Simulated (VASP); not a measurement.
# NiTe2: structure and properties in VASP, part 3 of 11

What structure and properties does PBEsol + U give NiTe2, and how near are they to the measured ones? The start is a cell from a database of measured crystal structures.

VASP 6.6.1, plane waves and PAW; the level of theory is named at each step.

Still holding for the runs below: A U on the itinerant d states of such a compound is hard to justify; it moves the bands at the Fermi level.

So far. Step 2 (Magnetic order: ferromagnetic): The moments fall under 0.1 μB, and the mesh shows no gap. Step 3 (Magnetic order: antiferromagnetic, q = (0, 0, 1/2)): The energy lies +0.0 meV an atom from the first pattern, a difference of sampling, since both runs hold the same state. The moments fall under 0.1 μB, and the mesh shows no gap.

The database entry behind the starting cell is an old determination (1938), so it need not match the best structure at ambient conditions.

### Step 4. Magnetic order: antiferromagnetic, q = (1/2, 1/2, 1/2)

Level of this step: PBEsol, DFT+U (Ni d 5 eV), spin-polarised from an antiferromagnetic start; plane waves and PAW (Ni, Te) (VASP).

Next, a pattern with opposite moments, which needs a doubled cell; q is given in the reciprocal vectors of the primitive cell.

Input file INCAR:

```
SYSTEM = NiTe2
PREC = Accurate
ENCUT = 400
EDIFF = 1E-06
NELM = 100
ISMEAR = 0
SIGMA = 0.05
LREAL = .FALSE.
ALGO = Normal
GGA = PS
NBANDS = 31
ISPIN = 2
MAGMOM = 1 -1 0 0 0 0
LDAU = .TRUE.
LDAUTYPE = 2
LDAUL = 2 -1
LDAUU = 5 0
LDAUJ = 0 0
LDAUPRINT = 1
LASPH = .TRUE.
LMAXMIX = 4
LORBIT = 11
LWAVE = .FALSE.
LCHARG = .FALSE.
KPAR = 8
ISIF = 2
```

Input file POSCAR:

```
NiTe2
1.0
    7.7380000000      0.0000000000      0.0000000000
    1.9345000000      3.3506522872      0.0000000000
    3.8690000000      0.0000000000      5.3080000000
Ni Te
2 4
Direct
    0.0000000000      0.0000000000      0.0000000000
    0.5000000000      0.0000000000      0.0000000000
    0.7083333333      0.6666666667      0.2500000000
    0.2083333333      0.6666666667      0.2500000000
    0.7916666667      0.3333333333      0.7500000000
    0.2916666667      0.3333333333      0.7500000000
```

Input file KPOINTS:

```
Automatic mesh
0
Gamma
7 7 7
0 0 0
```

The projector-augmented-wave data sets are Ni and Te (PBE family, release 64).

The run is started by

```sh
> mpirun -np 8 vasp_std
```

What it wrote:

```text
[... set-up lines as in an earlier step ...]
 entering main loop
       N       E                     dE             d eps       ncg     rms          rms(c)
DAV:   1     0.252136802994E+03    0.25214E+03   -0.15073E+04 12400   0.108E+03
DAV:   2    -0.983382181807E+00   -0.25312E+03   -0.24287E+03 13317   0.260E+02
DAV:   3    -0.215657987599E+02   -0.20582E+02   -0.20073E+02 14785   0.898E+01
DAV:   4    -0.221412997391E+02   -0.57550E+00   -0.57412E+00 14857   0.149E+01
DAV:   5    -0.221591313052E+02   -0.17832E-01   -0.17830E-01 16476   0.275E+00    0.163E+01
DAV:   6    -0.230312921006E+02   -0.87216E+00   -0.10722E+01 13590   0.538E+01    0.130E+01
DAV:   7    -0.219834389409E+02    0.10479E+01   -0.58161E+00 14574   0.502E+01    0.693E+00
DAV:   8    -0.219329885942E+02    0.50450E-01   -0.10786E+00 17087   0.121E+01    0.230E+00
DAV:   9    -0.219492165609E+02   -0.16228E-01   -0.10660E-01 16206   0.360E+00    0.159E+00
DAV:  10    -0.219511808192E+02   -0.19643E-02   -0.15195E-02 18538   0.119E+00    0.793E-01
DAV:  11    -0.219518398579E+02   -0.65904E-03   -0.69072E-03 17589   0.819E-01    0.179E-01
DAV:  12    -0.219519271602E+02   -0.87302E-04   -0.20396E-03 17401   0.401E-01    0.104E-01
DAV:  13    -0.219519835361E+02   -0.56376E-04   -0.22657E-04 16124   0.135E-01    0.686E-02
DAV:  14    -0.219520414473E+02   -0.57911E-04   -0.18551E-04 20496   0.183E-01    0.299E-02
DAV:  15    -0.219520735316E+02   -0.32084E-04   -0.17235E-04 19821   0.158E-01    0.212E-02
DAV:  16    -0.219520920946E+02   -0.18563E-04   -0.81633E-05 19808   0.118E-01    0.210E-02
DAV:  17    -0.219521218323E+02   -0.29738E-04   -0.34933E-04 21549   0.265E-01    0.242E-02
DAV:  18    -0.219521417479E+02   -0.19916E-04   -0.15542E-04 19324   0.136E-01    0.219E-02
DAV:  19    -0.219521569721E+02   -0.15224E-04   -0.10707E-04 19599   0.144E-01    0.154E-02
DAV:  20    -0.219521780964E+02   -0.21124E-04   -0.41785E-04 21366   0.282E-01    0.119E-02
DAV:  21    -0.219521994719E+02   -0.21375E-04   -0.12643E-03 22072   0.483E-01    0.114E-02
DAV:  22    -0.219522230475E+02   -0.23576E-04   -0.15490E-04 18440   0.923E-02    0.102E-02
DAV:  23    -0.219522270553E+02   -0.40077E-05   -0.20922E-05 13101   0.638E-02    0.862E-03
DAV:  24    -0.219522337877E+02   -0.67324E-05   -0.20779E-04 19761   0.196E-01    0.116E-02
DAV:  25    -0.219522176509E+02    0.16137E-04   -0.45118E-04 20490   0.320E-01    0.127E-02
DAV:  26    -0.219522348958E+02   -0.17245E-04   -0.13243E-03 21095   0.530E-01    0.105E-02
DAV:  27    -0.219522460874E+02   -0.11192E-04   -0.46217E-05 13044   0.335E-02    0.791E-03
DAV:  28    -0.219522462363E+02   -0.14897E-06   -0.75063E-04 21419   0.393E-01    0.989E-03
DAV:  29    -0.219522553679E+02   -0.91316E-05   -0.81674E-05 18946   0.120E-01    0.640E-03
DAV:  30    -0.219522527064E+02    0.26615E-05   -0.69404E-04 21173   0.382E-01    0.948E-03
DAV:  31    -0.219522628965E+02   -0.10190E-04   -0.58517E-05 13114   0.516E-02    0.536E-03
DAV:  32    -0.219522628962E+02    0.31696E-09   -0.44074E-07  7355   0.747E-03
   1 F= -.21952263E+02 E0= -.21949789E+02  d E =-.494700E-02  mag=    -0.0000
```

Elapsed: 6.5 min, on 8 MPI ranks of Intel Xeon Platinum 8175M at 2.50GHz (Skylake/Cascade Lake), shared host; peak memory 4.9 GiB; 52 min of CPU time.

Parts of OUTCAR (step 4):

```text
  LATTYP: Found a body centered orthorhombic cell.
 ALAT       =     3.8690000000
 B/A-ratio  =     1.7320508076
 C/A-ratio  =     2.7438614629

 Subroutine GETGRP returns: Found  4 space group operations
 (whereof  4 operations were pure point group operations)

The static configuration has the point symmetry C_2h.

 Found    100 irreducible k-points:

   k-points           NKPTS =    100   k-points in BZ     NKDIM =    100   number of bands    NBANDS=     31

   dimension x,y,z NGX =    50 NGY =   28 NGZ =   48
   dimension x,y,z NGXF=   100 NGYF=   56 NGZF=   96

   ENCUT  =  400.0 eV  29.40 Ry    5.42 a.u.  12.62  6.31 10.71*2*pi/ulx,y,z

   NELECT =      44.0000    total number of electrons

atom =   1  type =  1  l = 2

 onsite density matrix

spin component  1

  0.8755 -0.0010 -0.0000  0.0792  0.0008
 -0.0010  0.8268  0.0001  0.0019  0.0780
 -0.0000  0.0001  0.9294 -0.0001  0.0000
  0.0792  0.0019 -0.0001  0.8246 -0.0010
  0.0008  0.0780  0.0000 -0.0010  0.8765

spin component  2

  0.8734 -0.0007 -0.0000  0.0820  0.0006
 -0.0007  0.8217  0.0001  0.0012  0.0812
 -0.0000  0.0001  0.9292 -0.0001  0.0000
  0.0820  0.0012 -0.0001  0.8204 -0.0007
  0.0006  0.0812  0.0000 -0.0007  0.8742

 occupancies and eigenvectors

  o =  0.7598  v =  0.0000  0.0000  0.0000  0.0000  0.0000  0.5093  0.4044 -0.0005 -0.7004 -0.2941      0.0000  0.0000  0.0000  0.0000  0.0000  0.0000  0.0000  0.0000  0.0000  0.0000
  o =  0.7635  v =  0.0000  0.0000  0.0000  0.0000  0.0000 -0.2943  0.7001 -0.0000  0.4042 -0.5097      0.0000  0.0000  0.0000  0.0000  0.0000  0.0000  0.0000  0.0000  0.0000  0.0000
  o =  0.7654  v =  0.5095  0.4043 -0.0004 -0.7003 -0.2942  0.0000  0.0000  0.0000  0.0000  0.0000      0.0000  0.0000  0.0000  0.0000  0.0000  0.0000  0.0000  0.0000  0.0000  0.0000
  o =  0.7711  v = -0.2954  0.6987 -0.0000  0.4034 -0.5116  0.0000  0.0000  0.0000  0.0000  0.0000      0.0000  0.0000  0.0000  0.0000  0.0000  0.0000  0.0000  0.0000  0.0000  0.0000
  o =  0.9292  v =  0.0000  0.0000  0.0000  0.0000  0.0000  0.0222 -0.0090  0.9995  0.0156 -0.0128      0.0000  0.0000  0.0000  0.0000  0.0000  0.0000  0.0000  0.0000  0.0000  0.0000
  o =  0.9294  v =  0.0153 -0.0062  0.9998  0.0107 -0.0088  0.0000  0.0000  0.0000  0.0000  0.0000      0.0000  0.0000  0.0000  0.0000  0.0000  0.0000  0.0000  0.0000  0.0000  0.0000
  o =  0.9330  v =  0.0000  0.0000  0.0000  0.0000  0.0000 -0.7001  0.2939  0.0314 -0.5091  0.4042      0.0000  0.0000  0.0000  0.0000  0.0000  0.0000  0.0000  0.0000  0.0000  0.0000
  o =  0.9331  v = -0.7001  0.2941  0.0216 -0.5094  0.4042  0.0000  0.0000  0.0000  0.0000  0.0000      0.0000  0.0000  0.0000  0.0000  0.0000  0.0000  0.0000  0.0000  0.0000  0.0000
  o =  0.9334  v =  0.0000  0.0000  0.0000  0.0000  0.0000 -0.4042 -0.5097  0.0000 -0.2943 -0.7001      0.0000  0.0000  0.0000  0.0000  0.0000  0.0000  0.0000  0.0000  0.0000  0.0000
  o =  0.9337  v = -0.4034 -0.5116  0.0000 -0.2954 -0.6987  0.0000  0.0000  0.0000  0.0000  0.0000      0.0000  0.0000  0.0000  0.0000  0.0000  0.0000  0.0000  0.0000  0.0000  0.0000

atom =   2  type =  1  l = 2

 onsite density matrix

spin component  1

spin component  2

 occupancies and eigenvectors

  o =  0.7598  v =  0.5093  0.4044 -0.0005 -0.7004 -0.2941  0.0000  0.0000  0.0000  0.0000  0.0000      0.0000  0.0000  0.0000  0.0000  0.0000  0.0000  0.0000  0.0000  0.0000  0.0000
  o =  0.7635  v = -0.2943  0.7001 -0.0000  0.4042 -0.5097  0.0000  0.0000  0.0000  0.0000  0.0000      0.0000  0.0000  0.0000  0.0000  0.0000  0.0000  0.0000  0.0000  0.0000  0.0000
  o =  0.7654  v =  0.0000  0.0000  0.0000  0.0000  0.0000  0.5095  0.4043 -0.0004 -0.7003 -0.2942      0.0000  0.0000  0.0000  0.0000  0.0000  0.0000  0.0000  0.0000  0.0000  0.0000
  o =  0.7711  v =  0.0000  0.0000  0.0000  0.0000  0.0000 -0.2954  0.6987 -0.0000  0.4034 -0.5116      0.0000  0.0000  0.0000  0.0000  0.0000  0.0000  0.0000  0.0000  0.0000  0.0000
  o =  0.9292  v =  0.0222 -0.0090  0.9995  0.0156 -0.0128  0.0000  0.0000  0.0000  0.0000  0.0000      0.0000  0.0000  0.0000  0.0000  0.0000  0.0000  0.0000  0.0000  0.0000  0.0000
  o =  0.9294  v =  0.0000  0.0000  0.0000  0.0000  0.0000  0.0153 -0.0062  0.9998  0.0107 -0.0088      0.0000  0.0000  0.0000  0.0000  0.0000  0.0000  0.0000  0.0000  0.0000  0.0000
  o =  0.9330  v = -0.7001  0.2939  0.0314 -0.5091  0.4042  0.0000  0.0000  0.0000  0.0000  0.0000      0.0000  0.0000  0.0000  0.0000  0.0000  0.0000  0.0000  0.0000  0.0000  0.0000
  o =  0.9331  v =  0.0000  0.0000  0.0000  0.0000  0.0000 -0.7001  0.2941  0.0216 -0.5094  0.4042      0.0000  0.0000  0.0000  0.0000  0.0000  0.0000  0.0000  0.0000  0.0000  0.0000
  o =  0.9334  v = -0.4042 -0.5097  0.0000 -0.2943 -0.7001  0.0000  0.0000  0.0000  0.0000  0.0000      0.0000  0.0000  0.0000  0.0000  0.0000  0.0000  0.0000  0.0000  0.0000  0.0000
  o =  0.9337  v =  0.0000  0.0000  0.0000  0.0000  0.0000 -0.4034 -0.5116  0.0000 -0.2954 -0.6987      0.0000  0.0000  0.0000  0.0000  0.0000  0.0000  0.0000  0.0000  0.0000  0.0000

 E-fermi :   7.7022

 spin component 1
 k-point     1 :       0.0000    0.0000    0.0000
  band No.  band energies     occupation
    ...
     15       4.9792      1.00000
     16       5.1904      1.00000
     17       5.2928      1.00000
     18       5.8705      1.00000
     19       7.4004      1.00000
     20       8.0795      0.00000
     21       8.1459      0.00000
     22       8.1460      0.00000
     23       8.5860      0.00000
     24       8.5872      0.00000
    ...

 k-point     2 :       0.1429    0.0000    0.0000
  band No.  band energies     occupation
    ...
     17       5.2866      1.00000
     18       5.9116      1.00000
     19       7.0745      1.00000
     20       7.6178      0.99157
     21       7.6206      0.98952
     22       8.2255      0.00000
     23       8.3675      0.00000
     24       8.9500      0.00000
     25       9.0811      0.00000
     26       9.8942      0.00000
    ...

 k-point     3 :       0.1429    0.0000    0.1429
  band No.  band energies     occupation
    ...
     16       5.2510      1.00000
     17       5.2852      1.00000
     18       6.0071      1.00000
     19       7.3510      1.00000
     20       7.4907      1.00000
     21       7.8895      0.00000
     22       8.1419      0.00000
     23       8.5570      0.00000
     24       8.7337      0.00000
     25       8.7401      0.00000
    ...

 k-point     4 :       0.2857    0.0000   -0.0000
  band No.  band energies     occupation
    ...
     18       6.0222      1.00000
     19       6.3922      1.00000
     20       6.7050      1.00000
     21       7.0096      1.00000
     22       7.5611      0.99997
     23       8.6097      0.00000
     24       9.2241      0.00000
     25       9.5057      0.00000
     26       9.6935      0.00000
     27      12.1006      0.00000
    ...

  Total       -4.7922064     -4.8058276     -4.7096522     -0.0117963      0.0602783     -0.1044054
  in kB      -55.7900944    -55.9486697    -54.8290118     -0.1373303      0.7017508     -1.2154711
  external PRESSURE =     -55.5225920 kB  Pullay stress =       0.0000000 kB

  energy-cutoff  :      400.00
  volume of cell :      137.62
      direct lattice vectors                 reciprocal lattice vectors
     7.738000000  0.000000000  0.000000000     0.129232360 -0.074612338 -0.094197438
     1.934500000  3.350652287  0.000000000     0.000000000  0.298449351  0.000000000
     3.869000000  0.000000000  5.308000000     0.000000000  0.000000000  0.188394876

 POSITION                                       TOTAL-FORCE (eV/Angst)
 -----------------------------------------------------------------------------------
      0.00000      0.00000      0.00000        -0.000000     -0.000000     -0.000000
      3.86900      0.00000      0.00000        -0.000000     -0.000000     -0.000000
      7.73800      2.23377      1.32700        -0.021928      0.012660     -0.439369
      3.86900      2.23377      1.32700        -0.021928      0.012660     -0.439369
      9.67250      1.11688      3.98100         0.021928     -0.012660      0.439369
      5.80350      1.11688      3.98100         0.021928     -0.012660      0.439369
 -----------------------------------------------------------------------------------
    total drift:                               -0.000000     -0.000000     -0.000000

  FREE ENERGIE OF THE ION-ELECTRON SYSTEM (eV)
  ---------------------------------------------------
  free  energy   TOTEN  =       -21.9522628962 eV

  energy  without entropy=      -21.9473158969  energy(sigma->0) =      -21.94978940

 total charge
# of ion       s       p       d       tot
------------------------------------------
    1        0.410   0.456   8.620   9.486
    2        0.410   0.456   8.620   9.486
    3        1.405   1.838   0.055   3.298
    4        1.405   1.838   0.055   3.298
    5        1.405   1.838   0.055   3.298
    6        1.405   1.838   0.055   3.298
--------------------------------------------------
tot          6.440   8.263  17.461  32.164

 magnetization (x)
# of ion       s       p       d       tot
------------------------------------------
    1        0.000  -0.000   0.014   0.014
    2       -0.000   0.000  -0.014  -0.014
    3        0.000  -0.001   0.000  -0.001
    4       -0.000   0.001  -0.000   0.001
    5       -0.000   0.001  -0.000   0.001
    6        0.000  -0.001   0.000  -0.001
--------------------------------------------------
tot          0.000   0.000   0.000   0.000

[... 6 further parts left out ...]
```

This step gave:

* SCF cycles: 32
* irreducible k-points: 100
* symmetry operations: 4
* free energy (TOTEN): -21.95 eV
* energy at zero smearing: -21.95 eV
* Fermi energy: 7.702 eV
* pressure: -5.552 GPa

Force by atom:

| atom | x (eV/Å) | y (eV/Å) | z (eV/Å) | size |
| --- | --- | --- | --- | --- |
| Ni1 | 0.000 | 0.000 | 0.000 | 0.000 |
| Ni2 | 0.000 | 0.000 | 0.000 | 0.000 |
| Te3 | -0.022 | 0.013 | -0.439 | 0.440 |
| Te4 | -0.022 | 0.013 | -0.439 | 0.440 |
| Te5 | 0.022 | -0.013 | 0.439 | 0.440 |
| Te6 | 0.022 | -0.013 | 0.439 | 0.440 |

The energy lies +9.0 meV an atom from the first pattern, a difference of sampling, since both runs hold the same state. The moments fall under 0.1 μB, and the mesh shows no gap.

(Continued in part 4 of 11.)

[Lines on the potential files, build, host, timing and source positions are cut from VASP's logs without a mark.]

[Logs are printed without paths, hosts, clocks, repeated set-up lines and the standing remarks that a program may print on its own settings, such as how far it seeks lower states.]

[Hosts, paths, dates, database ids (printed as entryN), source tags and the programs' standing remarks are cut or masked in the printed files.]

[A measured line is paired with the nearest computed mode of its activity, which favours agreement.]

[In band tables of VASP the shares of atoms and orbitals are scaled to a sum of 1 inside the atoms' spheres.]
